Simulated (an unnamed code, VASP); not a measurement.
## Zr2CO2: VASP beside the unnamed code

Wanted: the spread between two codes on one cell, functional and k mesh. The structure shown is the start of the unnamed-code relaxation below; VASP solves that cell, so the two are compared at the walk's first step.

Method: plane waves, with VASP 6.6.1 beside it; LDA, in the unnamed code.

## (1) The structure

The cell holds 10 atoms: 2 C, 4 Zr and 4 O. Its edges and angles: a = 3.310 Å, b = 3.310 Å, c = 50.600 Å, α = 90.0°, β = 90.0°, γ = 120.0°. Vacuum lies along c.

## (2) the unnamed code: relaxation, LDA

The unnamed code runs on its PAW soft_1 files.

The two programs are compared at the cell with which this relaxation starts, whose forces are those of its first step.

Input file input.yaml:

```yaml
crystal:
  lattice:
    - [3.31, 0.0, 0.0]
    - [-1.655, 2.8665440865, 0.0]
    - [0.0, 0.0, 50.6]
  atoms:
    - { symbol: C, position: [0.0, 0.0, 0.4288537549] }
    - { symbol: Zr, position: [0.3333333333, 0.6666666667, 0.4545454545] }
    - { symbol: Zr, position: [0.6666666667, 0.3333333333, 0.4031620553] }
    - { symbol: O, position: [0.6666666667, 0.3333333333, 0.4733201581] }
    - { symbol: O, position: [0.3333333333, 0.6666666667, 0.3843873518] }
    - { symbol: C, position: [0.3333333333, 0.6666666667, 0.5711462451] }
    - { symbol: Zr, position: [0.0, 0.0, 0.5968379447] }
    - { symbol: Zr, position: [0.6666666667, 0.3333333333, 0.5454545455] }
    - { symbol: O, position: [0.6666666667, 0.3333333333, 0.6156126482] }
    - { symbol: O, position: [0.0, 0.0, 0.5266798419] }
  periodic: [true, true, false]
kpoints:
  mp_grid: { grid: [9, 9, 1] }
hamiltonian:
  xc: lda
  pseudopotentials: { kind: paw, paw: { folder: soft_1 }, xc_functional: pbe }
scf:
  occupations: { method: fermi_dirac, width: 0.02 }
relax:
  f_tol: 0.01
  max_steps: 100
  cell: {}
output:
  write_density: true
  write_potential: true
  elf: true
  volumetric_format: npy
```

On the command line:

```bash
$ dft run input.yaml --threads 8 --pin off --max-ram 17510MiB --backend cpu --events-out ev --progress --plain --runs-dir out
```

Numbers of over 12 decimals in the logs are rounded to 6 here.

Log:

```text
Engine: dft, aarch64-unknown-linux-gnu
Pseudopotentials: kind: paw
Pseudopotential: C, paw, valence charge 4, recommended cutoff 420 eV (normal), soft_1/C.paw
Pseudopotential: Zr, paw, valence charge 12, recommended cutoff 420 eV (normal), soft_1/Zr.paw
Pseudopotential: O, paw, valence charge 6, recommended cutoff 420 eV (normal), soft_1/O.paw
Functional definition: SPW92
  exchange = slater_x
  correlation = pw_c
Crystal: 10 atoms, lattice volume = 480.106 Å³
Basis set: ecut = 420 eV, 9529 PW (Γ)
Bands: 50, of which v1, the nominal top of the filled ones, is band 40 counted from 1 (39 counted from 0)
Symmetry: 6 space group operations
Space group: P3m1 (ITA 156), of the structure as read, at distance tolerance 7.8e-5 Å
k-points: 12 of 81 (time reversal used)
Non-local potential: C, projectors of the file, l = 0: 2, l = 1: 2, l = 2: 1
Non-local potential: Zr, projectors of the file, l = 0: 3, l = 1: 2, l = 2: 2, l = 3: 1
Non-local potential: O, projectors of the file, l = 0: 2, l = 1: 2, l = 2: 1
PAW form: soft (Blöchl's): semilocal exchange-correlation on the pseudo side does not see the compensation charge
PAW frozen core: C, regenerated for the run's functional, and the local potential with it (the file was generated under x = pbe(κ = 0.804, μ = 0.219515), c = pbe(β = 0.066725))
PAW frozen core: Zr, regenerated for the run's functional, and the local potential with it (the file was generated under x = pbe(κ = 0.804, μ = 0.219515), c = pbe(β = 0.066725))
PAW frozen core: O, regenerated for the run's functional, and the local potential with it (the file was generated under x = pbe(κ = 0.804, μ = 0.219515), c = pbe(β = 0.066725))
PAW one-centre angular grid: C, 110 points (default); XC on 64 Gauss nodes
PAW one-centre angular grid: Zr, 590 points (default); XC on 64 Gauss nodes
PAW one-centre angular grid: O, 110 points (default); XC on 64 Gauss nodes
Initial density: superposition of atomic densities (neutral atoms: chi_scale 0, normalization atom)
Initial wavefunctions: pseudopotential atomic-orbital guess
Functional: x = slater, c = lda
SCF iter   1: F=—  HF=-19041.403902 eV  |F-HF|=—  |Δ(HF+E_count)|=         —  Δρ=8.55e-2  dr2=4.57e1  ethr=3.10e-3  ⟨swp⟩=11.8  Hψ=3978  notcnv=0
preconditioner: auto → Resta (q_TF=auto, 2.024 Å⁻¹)  ε∞=1.7  [insulator: Δε(μ)=3.251 eV  Ē_g=17.142 eV  σ=0.020 eV  W_gap=1.00  n_scr=32 (ndim 8)  ℏωp=14.4 eV  f_vac=0.701  D(μ)=0.00/eV (n_scr^D=0)  ε∞_Penn≈1.7  vacuum switching on, ρ_ref=2.1e-2 e/Å³]
SCF iter   2: F=—  HF=-19032.074305 eV  |F-HF|=—  |Δ(HF+E_count)|=    9.33e0  Δρ=5.77e-2  dr2=1.31e1  ethr=3.10e-3  ⟨swp⟩=5.7  Hψ=2093  notcnv=0  defer=56
SCF iter   3: F=—  HF=-19029.393512 eV  |F-HF|=—  |Δ(HF+E_count)|=    2.68e0  Δρ=1.44e-2  dr2=1.06e0  ethr=3.10e-3  ⟨swp⟩=4.6  Hψ=1475  notcnv=0  defer=48
SCF iter   4: F=—  HF=-19029.221717 eV  |F-HF|=—  |Δ(HF+E_count)|=   1.72e-1  Δρ=8.84e-3  dr2=3.23e-1  ethr=1.32e-3  ⟨swp⟩=4.1  Hψ=1257  notcnv=0  defer=49
SCF iter   5: F=—  HF=-19029.163410 eV  |F-HF|=—  |Δ(HF+E_count)|=   5.83e-2  Δρ=1.88e-3  dr2=1.49e-2  ethr=4.04e-4  ⟨swp⟩=3.9  Hψ=1245  notcnv=0  defer=50
SCF iter   6: F=—  HF=-19029.161101 eV  |F-HF|=—  |Δ(HF+E_count)|=   2.31e-3  Δρ=6.49e-4  dr2=5.48e-3  ethr=1.87e-5  ⟨swp⟩=4.5  Hψ=1434  notcnv=0  defer=50
SCF iter   7: F=—  HF=-19029.160996 eV  |F-HF|=—  |Δ(HF+E_count)|=   1.05e-4  Δρ=4.71e-4  dr2=3.43e-3  ethr=6.86e-6  ⟨swp⟩=4.6  Hψ=1073  notcnv=0  defer=50
SCF iter   8: F=—  HF=-19029.160785 eV  |F-HF|=—  |Δ(HF+E_count)|=   2.11e-4  Δρ=2.45e-4  dr2=6.84e-4  ethr=4.29e-6  ⟨swp⟩=2.2  Hψ=699  notcnv=0  defer=50
SCF iter   9: F=—  HF=-19029.160772 eV  |F-HF|=—  |Δ(HF+E_count)|=   1.22e-5  Δρ=6.94e-5  dr2=3.41e-5  ethr=8.55e-7  ⟨swp⟩=3.5  Hψ=1022  notcnv=0  defer=50
SCF iter  10: F=—  HF=-19029.160559 eV  |F-HF|=—  |Δ(HF+E_count)|=   2.14e-4  Δρ=3.69e-5  dr2=2.00e-5  ethr=4.27e-8  ⟨swp⟩=2.9  Hψ=1175  notcnv=0  defer=50
SCF iter  11: F=—  HF=-19029.160557 eV  |F-HF|=—  |Δ(HF+E_count)|=   1.69e-6  Δρ=2.13e-5  dr2=2.26e-6  ethr=2.49e-8  ⟨swp⟩=2.8  Hψ=884  notcnv=0  defer=50
SCF iter  12: F=—  HF=-19029.160557 eV  |F-HF|=—  |Δ(HF+E_count)|=   1.10e-7  Δρ=9.59e-6  dr2=4.59e-7  ethr=2.82e-9  ⟨swp⟩=3.2  Hψ=1235  notcnv=0  defer=50
SCF iter  13: F=-19029.160557 eV  HF=-19029.160557 eV  |F-HF|=4.94e-8  |Δ(HF+E_count)|=   2.02e-8  Δρ=3.76e-6  dr2=7.71e-8  ethr=1.25e-10  ⟨swp⟩=15.7  Hψ=6280  notcnv=0
SCF 1 converged in 13 iterations: F = -19029.160557 eV  dr2 = 7.71e-8
  greatest PAW one-centre occupation: 0.994 electrons in one spin orbital (limit 2), on the Zr atom at site 6 (counted from 0), in its partial waves of l = 0
[...]
SCF iter   3: F=—  HF=-19029.663760 eV  |F-HF|=—  |Δ(HF+E_count)|=   1.57e-9  Δρ=8.05e-7  dr2=2.37e-9  ethr=1.32e-11  ⟨swp⟩=2.8  Hψ=902  notcnv=0
SCF iter   4: F=—  HF=-19029.663760 eV  |F-HF|=—  |Δ(HF+E_count)|=  8.00e-11  Δρ=4.13e-7  dr2=1.17e-9  ethr=2.97e-12  ⟨swp⟩=3.0  Hψ=1072  notcnv=0
SCF iter   5: F=—  HF=-19029.663760 eV  |F-HF|=—  |Δ(HF+E_count)|=  3.27e-11  Δρ=1.17e-7  dr2=4.60e-11  ethr=1.47e-12  ⟨swp⟩=2.8  Hψ=1004  notcnv=0
SCF iter   6: F=-19029.663760 eV  HF=-19029.663760 eV  |F-HF|=4.04e-10  |Δ(HF+E_count)|=  6.55e-11  Δρ=6.13e-8  dr2=2.07e-11  ethr=1.00e-12  ⟨swp⟩=13.7  Hψ=4345  notcnv=0
SCF 10 converged in 6 iterations: F = -19029.663760 eV  dr2 = 2.07e-11
relax step  10: F+E_penalty+E_count = -19029.66376019 eV  Δ(F+E_penalty+E_count) = +1.547e-4 eV  max|allowed force component| = 2.905e-3 eV/Å  Δτ_max = 0.0000 Å  P = -0.000 N/m  Ω = 467.786 Å³  fix = [c, alpha, beta]  reactions: c -0.000 N/m  stress off target by 3.22e-4 N/m on what of the cell is left free  SCF on the basis re-selected at this cell (its energy is not comparable with the rows above)  (6 SCF iters)
basis re-selected at this cell: Δ(F+E_penalty+E_count) = +1.547e-4 eV, ΔP = -0.002 N/m vs the last step (what re-selecting the basis moved, of the pressure what is left beyond the Pulay correction that the steps carried, after the strain that the cell walked since its last selection, with what the two solves' SCF thresholds leave and, on support functions, any second-order correction that the steps lacked; it is no m [...]
WARN: The output density's exchange-correlation potential varies sharply where the density is thin. Do not read a vacuum level from v_tot or v_xc, or from such a field of the output density. On a cell that repeats whose density bears no net charge and no dipole along the vacuum's axis use v_es (v_loc + v_h of the components); under efield.dipole_correction with no amplitude use v_es + v_field, which holds any externa [...]
SCF converged after 6 iterations
Free energy (F): -19029.663760 eV
Harris-Foulkes:  -19029.663760 eV  (|F-HF|=4.04e-10)
Internal energy: -19029.663760 eV  (E = F + TS)
E sigma→0 (E₀):  -19029.663760 eV
Entropy (-TS):   -0.000000 eV (-0.000 meV/atom)
Fermi energy:    -5.068207 eV
--- Per-component energies (eV) ---
  E_band       = -1780.243769
  E_kinetic    = 2118.202640
  E_local      = -522959.330796  (includes V_loc(G=0)·N_el)
  E_nonlocal   = 572.626713
  E_hartree    = 260142.486297
  E_xc         = -996.161753
  E_vxc        = -1216.418697  (∫ρ·V_xc dr)
  E_paw        = -12224.391290  (= ΣΔE_a)
  E_vpaw       = -580.298281  (= ΣTr[D̂ρ^β])
  E_aug_tail   = 0.003099  (compensation charges beyond the density's cutoff)
  E_ewald      = 254314.906378
  E_core_change = 1.994952  (= ΣΔE_core)
  E_smearing   = -0.000000  (= −TS)
  E_closure    = -0.000000  (closes the sum)
  Σ components = -19029.663760   (vs F -19029.663760, Δ=0.00e0)
--- Forces (eV/Å), atoms counted from 1 ---
  atom   1  C      0.00000000     0.00000000    -0.00105243
  atom   2  Zr    -0.00000000    -0.00000000    -0.00017357
  atom   3  Zr     0.00000000     0.00000000     0.00160936
  atom   4  O     -0.00000000     0.00000000     0.00066324
  atom   5  O      0.00000000     0.00000000    -0.00099221
  atom   6  C     -0.00000000    -0.00000000     0.00293376
  atom   7  Zr     0.00000000     0.00000000    -0.00242987
  atom   8  Zr     0.00000000     0.00000000    -0.00218577
  atom   9  O     -0.00000000     0.00000000     0.00096425
  atom  10  O     -0.00000000    -0.00000000     0.00095016
  max |Σ_I F_I| component: 2.87e-4 eV/Å
--- 2D stress c σ (N/m, compression-positive) ---
       -0.000322       0.000000      -0.000000
       -0.000000      -0.000322       0.000000
       -0.000000       0.000000      -0.000000
  P = ½ c Tr σ = -0.0003 N/m
--- Band table (eV; the first three rows and the last of 12) ---
  k-point 0: bands = [... 36 lower, -5.7568, -5.7568, -5.3087, -5.3087, -3.9400, -3.9400, -3.5030, -3.5030, ... 6 higher]
  k-point 1: bands = [... 36 lower, -6.3171, -6.1908, -6.1377, -5.7444, -4.0346, -3.5934, -3.3974, -3.2241, ... 6 higher]
  k-point 2: bands = [... 36 lower, -6.7489, -6.7191, -6.3055, -6.2763, -4.4248, -3.9661, -2.7643, -2.6475, ... 6 higher]
  k-point 11: bands = [... 36 lower, -8.0368, -7.6436, -7.6004, -7.5814, -3.6541, -3.2622, -2.7345, -2.7114, ... 6 higher]
  the weakly bound empty levels are not read free of the cell's end (no_gap_told)
--- Relaxed structure (8 steps of the walk, 8 accepted, 2 SCFs on fresh bases) ---
  F+E_penalty+E_count = -19029.66376019 eV   max|allowed force component| = 2.905e-3 eV/Å   (the final SCF, on the basis selected at the relaxed cell)
  cell:  # Å, volume = 467.7863 Å³
    - [3.267256, 0, 0]
    - [-1.633628, 2.829527, 0]
    - [0, 0, 50.6]
  atoms:
    - { symbol: C, position: [-6.714540554979859e-18, -2.2204460492583898e-17, 0.433229] }
    - { symbol: Zr, position: [0.333333, 0.666667, 0.460507] }
    - { symbol: Zr, position: [0.666667, 0.333333, 0.405969] }
    - { symbol: O, position: [0.666667, 0.333333, 0.478097] }
    - { symbol: O, position: [0.333333, 0.666667, 0.388285] }
    - { symbol: C, position: [0.333333, 0.666667, 0.566740] }
    - { symbol: Zr, position: [-2.491726919101741e-17, -2.2204460492583907e-17, 0.594005] }
    - { symbol: Zr, position: [0.666667, 0.333333, 0.539453] }
    - { symbol: O, position: [0.666667, 0.333333, 0.611685] }
    - { symbol: O, position: [-2.950906310587391e-17, -2.220446049258392e-17, 0.522029] }
```

Wall time 42 s (8 threads of Arm Neoverse V2, shared host); peak memory 1.3 GiB.

(Part 1 of 3 ends here.)

[Lines on the potential files, build, host, timing and source positions are cut from VASP's logs without a mark.]

[Logs are printed without paths, hosts, clocks, repeated set-up lines and the standing remarks that a program may print on its own settings, such as how far it seeks lower states.]

[Hosts, paths, dates, database ids (printed as entryN), source tags and the programs' standing remarks are cut or masked in the printed files.]

[VASP runs that did not converge can be left out without a line of their own.]
